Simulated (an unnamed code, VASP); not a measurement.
# LuTeCl: VASP beside the unnamed code

Contents of INCAR:

```
SYSTEM = LuTeCl
PREC = Accurate ; ENCUT = 520
EDIFF = 1E-6 ; ISMEAR = 0
SIGMA = 0.02 ; LREAL = .False.
LASPH = .True. ; NELM = 60
ALGO = Fast ; ISIF = 2
LWAVE = .False. ; LCHARG = .False.
LDIPOL = .True. ; IDIPOL = 3
DIPOL = 0.5 0.5 0.500 ; GGA = PE
IVDW = 12 ; IBRION = 2
NSW = 60 ; EDIFFG = -0.01
```

The input KPOINTS:

```
Automatic mesh
0
Gamma
  9 9 1
  0 0 0
```

Contents of POSCAR:

```
LuTeCl
1.0
    4.1467820958      0.0000000000      0.0000000000
   -2.0733910479      3.4202082276      0.0000000000
    0.0000000000      0.0000000000     32.0000000000
Lu Te Cl
1 1 1
Direct
    0.0000000000      0.0000000000      0.4989430484
    0.3333333333      0.6666666667      0.5555422508
    0.3333333333      0.6666666667      0.4455147009
```

Input for the unnamed code:

```yaml
crystal:
  lattice:
    - [4.1467820958, 0.0, 0.0]
    - [-2.0733910479, 3.4202082276, 0.0]
    - [0.0, 0.0, 32.0]
  atoms:
    - { symbol: Lu, position: [0.0, 0.0, 0.4989430484] }
    - { symbol: Te, position: [0.3333333333, 0.6666666667, 0.5555422508] }
    - { symbol: Cl, position: [0.3333333333, 0.6666666667, 0.4455147009] }
  periodic: [true, true, false]
basis:
  ecutwfc: 420
kpoints:
  mp_grid: { grid: [9, 9, 1] }
  band_path:
    path:
      - [0, 0, 0]
      - [0.5, 0, 0]
      - [0.3333333333333, 0.3333333333333, 0]
      - [0, 0, 0]
    npoints: 8
hamiltonian:
  xc: pbe
  dispersion: d3bj
scf:
  occupations: { method: gaussian, width: 0.02 }
output:
  forces: true
  stress: true
  eigenvalues: true
  write_density: true
  write_potential: true
  elf: true
  volumetric_format: npy
relax:
  adjacent_minimum: "off"
  f_tol: 0.01
  max_steps: 40
```

Change from the starting cell: strain along x +0.050, atoms relaxed.

Alike in both runs: task relaxation of the atoms; functional PBE; dispersion D3(BJ); k mesh 9 × 9 × 1; occupations gaussian, width 0.02 eV; no spin polarisation.

|  | VASP | unnamed code |
| --- | --- | --- |
| version | VASP 6.6.1 | unnamed code |
| potentials or method | VASP PAW PBE potentials, release 64 (Lu, Te, Cl) | scalar-relativistic, plane waves, PAW |
| plane-wave cutoff (eV) | 520 | 420 |
| valence electrons in the cell | 38 | 48 |

The unnamed code gave:

```
gap on the k mesh at the Fermi level, each at its own relaxed structure (eV) : 1.17
energy change over the relaxation (meV/atom)                                 : -4
```

**Question.** What did VASP give for the same quantities?

**Answer.** gap on the k mesh at the Fermi level, each at its own relaxed structure (eV): 1.16; energy change over the relaxation (meV/atom): -3.

The two sets of potentials don't hold the same shells in valence. The unnamed code warned: «stress_scf_threshold_loose».

Caveats: spin-orbit coupling is left out, which moves the levels of the heavy elements.

How long it took:

- unnamed code: 149 s of wall time on 2 threads of an Arm Neoverse V1, started by `dft run input.yaml --threads 2 --pin off --max-ram 4096MiB --backend cpu --events-out ev --progress --plain --runs-dir out`.

Each time is that of a single run on a host shared with other jobs, which can slow it. The unnamed code's time covers its whole relaxation, of 7 steps. The unnamed code was a development build. These times show the scale of the cost.
